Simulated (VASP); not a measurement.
OSZICAR of a VASP run on NaZn$_{31}$Se$_{32}$:

### OSZICAR
```
       N       E                     dE             d eps       ncg     rms          rms(c)
DAV:   1     0.695230850708E+04    0.69523E+04   -0.21943E+05   684   0.181E+03
DAV:   2     0.132154377169E+04   -0.56308E+04   -0.54737E+04   684   0.502E+02
DAV:   3    -0.397581984681E+02   -0.13613E+04   -0.12635E+04   754   0.200E+02
DAV:   4    -0.196382020000E+03   -0.15662E+03   -0.15382E+03   784   0.681E+01
DAV:   5    -0.200952832129E+03   -0.45708E+01   -0.45433E+01   768   0.113E+01    0.257E+01
RMM:   6    -0.191565871860E+03    0.93870E+01   -0.29373E+01   684   0.119E+01    0.204E+01
RMM:   7    -0.190751234833E+03    0.81464E+00   -0.10178E+01   698   0.609E+00    0.688E+00
RMM:   8    -0.190953281734E+03   -0.20205E+00   -0.23587E+00   767   0.218E+00    0.297E+00
RMM:   9    -0.190889833739E+03    0.63448E-01   -0.59662E-01   685   0.181E+00    0.154E+00
RMM:  10    -0.190873561800E+03    0.16272E-01   -0.12431E-01   734   0.982E-01    0.327E-01
RMM:  11    -0.190875725083E+03   -0.21633E-02   -0.19534E-02   813   0.211E-01    0.213E-01
RMM:  12    -0.190876386008E+03   -0.66092E-03   -0.47860E-03   703   0.171E-01    0.956E-02
RMM:  13    -0.190876373571E+03    0.12437E-04   -0.12572E-03   692   0.923E-02    0.661E-02
RMM:  14    -0.190876377965E+03   -0.43941E-05   -0.20871E-04   780   0.307E-02    0.212E-02
RMM:  15    -0.190876379607E+03   -0.16426E-05   -0.43849E-05   519   0.130E-02
   1 F= -.19087638E+03 E0= -.19083792E+03  d E =-.190876E+03
       N       E                     dE             d eps       ncg     rms          rms(c)
DAV:   1    -0.191252870477E+03   -0.37649E+00   -0.45978E+01   744   0.916E+00    0.255E+00
RMM:   2    -0.191399871832E+03   -0.14700E+00   -0.16528E+00   688   0.157E+00    0.546E-01
RMM:   3    -0.191420337169E+03   -0.20465E-01   -0.25853E-01   750   0.651E-01    0.714E-01
RMM:   4    -0.191419049321E+03    0.12878E-02   -0.32330E-02   782   0.271E-01    0.476E-01
RMM:   5    -0.191418313029E+03    0.73629E-03   -0.16332E-02   694   0.150E-01    0.122E-01
RMM:   6    -0.191418208888E+03    0.10414E-03   -0.13495E-03   759   0.703E-02    0.907E-02
RMM:   7    -0.191418047807E+03    0.16108E-03   -0.11586E-03   681   0.410E-02    0.295E-02
RMM:   8    -0.191418055638E+03   -0.78307E-05   -0.12579E-04   633   0.195E-02    0.100E-02
RMM:   9    -0.191418055634E+03    0.35870E-08   -0.30790E-05   474   0.826E-03
   2 F= -.19141806E+03 E0= -.19137953E+03  d E =-.541676E+00
       N       E                     dE             d eps       ncg     rms          rms(c)
DAV:   1    -0.191416061446E+03    0.19942E-02   -0.55552E+01   736   0.101E+01    0.301E+00
RMM:   2    -0.191582556363E+03   -0.16649E+00   -0.18954E+00   689   0.183E+00    0.625E-01
RMM:   3    -0.191609529484E+03   -0.26973E-01   -0.32019E-01   738   0.741E-01    0.863E-01
RMM:   4    -0.191608018803E+03    0.15107E-02   -0.32292E-02   766   0.297E-01    0.608E-01
RMM:   5    -0.191607054992E+03    0.96381E-03   -0.22902E-02   697   0.180E-01    0.193E-01
RMM:   6    -0.191606797231E+03    0.25776E-03   -0.16247E-03   734   0.856E-02    0.143E-01
RMM:   7    -0.191606504689E+03    0.29254E-03   -0.17715E-03   695   0.472E-02    0.362E-02
RMM:   8    -0.191606511294E+03   -0.66046E-05   -0.16003E-04   649   0.226E-02    0.113E-02
RMM:   9    -0.191606514582E+03   -0.32885E-05   -0.33719E-05   481   0.963E-03
   3 F= -.19160651E+03 E0= -.19156799E+03  d E =-.730135E+00
       N       E                     dE             d eps       ncg     rms          rms(c)
DAV:   1    -0.191649909178E+03   -0.43398E-01   -0.14991E+01   736   0.665E+00    0.696E-01
RMM:   2    -0.191664000939E+03   -0.14092E-01   -0.16389E-01   688   0.714E-01    0.222E-01
RMM:   3    -0.191666280956E+03   -0.22800E-02   -0.25809E-02   735   0.277E-01    0.222E-01
RMM:   4    -0.191666286529E+03   -0.55725E-05   -0.32094E-03   744   0.124E-01    0.157E-01
RMM:   5    -0.191666213034E+03    0.73495E-04   -0.13506E-03   685   0.648E-02    0.422E-02
RMM:   6    -0.191666229917E+03   -0.16883E-04   -0.22917E-04   777   0.273E-02    0.367E-02
RMM:   7    -0.191666202475E+03    0.27442E-04   -0.11436E-04   579   0.161E-02    0.118E-02
RMM:   8    -0.191666204690E+03   -0.22154E-05   -0.19973E-05   442   0.788E-03
   4 F= -.19166620E+03 E0= -.19162766E+03  d E =-.596901E-01
       N       E                     dE             d eps       ncg     rms          rms(c)
DAV:   1    -0.191661241990E+03    0.49605E-02   -0.29282E+01   720   0.925E+00    0.967E-01
RMM:   2    -0.191688758757E+03   -0.27517E-01   -0.31843E-01   689   0.100E+00    0.309E-01
RMM:   3    -0.191693224806E+03   -0.44660E-02   -0.50264E-02   733   0.384E-01    0.313E-01
RMM:   4    -0.191693260358E+03   -0.35553E-04   -0.62223E-03   738   0.172E-01    0.227E-01
RMM:   5    -0.191693101536E+03    0.15882E-03   -0.26935E-03   684   0.889E-02    0.593E-02
RMM:   6    -0.191693135558E+03   -0.34022E-04   -0.45107E-04   783   0.378E-02    0.530E-02
RMM:   7    -0.191693078856E+03    0.56702E-04   -0.20151E-04   630   0.214E-02    0.158E-02
RMM:   8    -0.191693083754E+03   -0.48974E-05   -0.48783E-05   546   0.108E-02
   5 F= -.19169308E+03 E0= -.19165453E+03  d E =-.865692E-01
       N       E                     dE             d eps       ncg     rms          rms(c)
DAV:   1    -0.191693070284E+03    0.85722E-05   -0.19037E-01   744   0.736E-01    0.773E-02
RMM:   2    -0.191693247674E+03   -0.17739E-03   -0.20702E-03   689   0.797E-02    0.239E-02
RMM:   3    -0.191693276014E+03   -0.28341E-04   -0.32477E-04   727   0.312E-02    0.245E-02
RMM:   4    -0.191693276124E+03   -0.11009E-06   -0.39956E-05   485   0.138E-02
   6 F= -.19169328E+03 E0= -.19165472E+03  d E =-.867615E-01
       N       E                     dE             d eps       ncg     rms          rms(c)
DAV:   1    -0.191700377146E+03   -0.71011E-02   -0.47996E+00   696   0.375E+00    0.500E-01
RMM:   2    -0.191707146958E+03   -0.67698E-02   -0.75472E-02   688   0.461E-01    0.141E-01
RMM:   3    -0.191708082293E+03   -0.93534E-03   -0.10565E-02   724   0.183E-01    0.139E-01
RMM:   4    -0.191708087672E+03   -0.53788E-05   -0.13145E-03   724   0.787E-02    0.996E-02
RMM:   5    -0.191708058063E+03    0.29609E-04   -0.48572E-04   685   0.418E-02    0.240E-02
RMM:   6    -0.191708067294E+03   -0.92306E-05   -0.88927E-05   658   0.169E-02
   7 F= -.19170807E+03 E0= -.19166951E+03  d E =-.147912E-01
       N       E                     dE             d eps       ncg     rms          rms(c)
DAV:   1    -0.191706836022E+03    0.12220E-02   -0.28617E+00   728   0.290E+00    0.387E-01
RMM:   2    -0.191711004524E+03   -0.41685E-02   -0.46298E-02   689   0.365E-01    0.112E-01
RMM:   3    -0.191711580232E+03   -0.57571E-03   -0.65195E-03   721   0.144E-01    0.113E-01
RMM:   4    -0.191711586072E+03   -0.58401E-05   -0.82030E-04   725   0.628E-02    0.825E-02
RMM:   5    -0.191711566084E+03    0.19988E-04   -0.31757E-04   686   0.332E-02    0.195E-02
RMM:   6    -0.191711571927E+03   -0.58432E-05   -0.55908E-05   590   0.133E-02
   8 F= -.19171157E+03 E0= -.19167301E+03  d E =-.182958E-01
       N       E                     dE             d eps       ncg     rms          rms(c)
DAV:   1    -0.191712094398E+03   -0.52831E-03   -0.50754E-01   722   0.125E+00    0.164E-01
RMM:   2    -0.191712785393E+03   -0.69100E-03   -0.77391E-03   687   0.161E-01    0.509E-02
RMM:   3    -0.191712870850E+03   -0.85457E-04   -0.10778E-03   718   0.628E-02    0.424E-02
RMM:   4    -0.191712876332E+03   -0.54817E-05   -0.17764E-04   757   0.293E-02    0.331E-02
RMM:   5    -0.191712872443E+03    0.38886E-05   -0.42175E-05   501   0.133E-02
   9 F= -.19171287E+03 E0= -.19167431E+03  d E =-.130052E-02
```

### Question
Which electronic solver shows in the log?

### Answer
It is blocked Davidson (ALGO = Normal, or the opening steps of other solvers) and then RMM-DIIS (ALGO = Fast or VeryFast). The INCAR had ALGO = Fast.

### Question
Can the final energy be trusted as converged?

### Answer
Self-consistency was reached. It stopped with EDIFF = 1E-5, NELM = 100, NSW = 60 and EDIFFG = -0.03 after 9 ionic steps (PBE GGA, plane waves, VASP's PBE PAW potentials (set 64)). The cell is charged, with a uniform compensating background. The supercell is sampled at Γ alone, which is coarse: total energies, pressure and levels can be off, energies of defects by several tenths of an eV.

The cell is a supercell with a defect, built from ZnSe (zinc blende): Na_Zn, charge +1. Na on a Zn site is a single acceptor, so this charge is an unusual one: it leaves two holes at the top of the valence band, shared by three nearly degenerate, partly filled levels. The run is not spin-polarised, so no state with unpaired spins was tried.
